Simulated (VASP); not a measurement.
Set up this calculation in VASP 6.6.1, as the native input.

```
Task                   : single point
Functional             : PBE
Potentials or basis    : VASP PAW PBE potentials, release 64 (P, La)
Cutoff                 : 520 eV
k mesh                 : 3 × 2 × 2
Occupations            : methfessel-paxton, width 0.15 eV
Spin                   : no spin polarisation
Dipole correction      : no
Further INCAR settings : ALGO = Fast; EDIFF = 1e-06; NBANDS = 48
```

The structure of LaP5 lies in POSCAR:

```
LaP5
1.0
    4.4460840000     -0.9447530000     -1.6178500000
    0.4010580000      7.3185430000     -0.1729750000
    4.4460420000     -0.7875920000      6.5835490000
P La
10 2
Direct
    0.2394474033      0.4701945004      0.1768403144
    0.5208361326      0.6413215645      0.7353083170
    0.8634023533      0.4742804367      0.0740266619
    0.8272148114      0.0535716992      0.6771476976
    0.1890669818     -0.0323428490      0.5195289823
    0.4789473940      0.3194813501      0.9474042538
    0.7160169693      0.2117139102      0.4864233968
    0.3689538638      0.3655888982      0.7112626865
    0.3154693879      0.2899293940      0.3628758115
    0.5748936239      0.0991652804      0.1277297038
    0.1555854777      0.8683060225      0.9020281005
    0.7094702775      0.7609625002      0.4183899865
```

The cell was built by a generator and needn't be a form met in nature.

These files were run (other wordings do the same):

INCAR

```
PREC = Accurate
ENCUT = 520
EDIFF = 1E-6
ISMEAR = 1
SIGMA = 0.15
LREAL = F
LASPH = T
NELM = 100
ALGO = Fast
ISIF = 2
LWAVE = F
LCHARG = F
GGA = PE
NBANDS = 48
```

KPOINTS

```
Automatic mesh
0
Gamma
  3 2 2
```

Potentials or basis: VASP PAW PBE potentials, release 64 (P, La).

The run is started by

```bash
$ cat potpaw_PBE.64/P/POTCAR potpaw_PBE.64/La/POTCAR > POTCAR
$ mpirun -np 1 vasp_std > vasp.out
```

Results of the run:

```yaml
Pressure: 1.7 GPa
Largest_force: 2.742 eV/Å
Band_gap_on_the_k_mesh: none (metal or under the smearing width)
```

Caveat: the k mesh is coarse (spacing up to 0.45 Å⁻¹), so the values aren't converged.

It took 10 min on 1 thread of Intel(R) Xeon(R) Platinum 8259CL CPU @ 2.50GHz (Skylake/Cascade Lake), with other jobs on the host, peak memory 0.4 GiB.
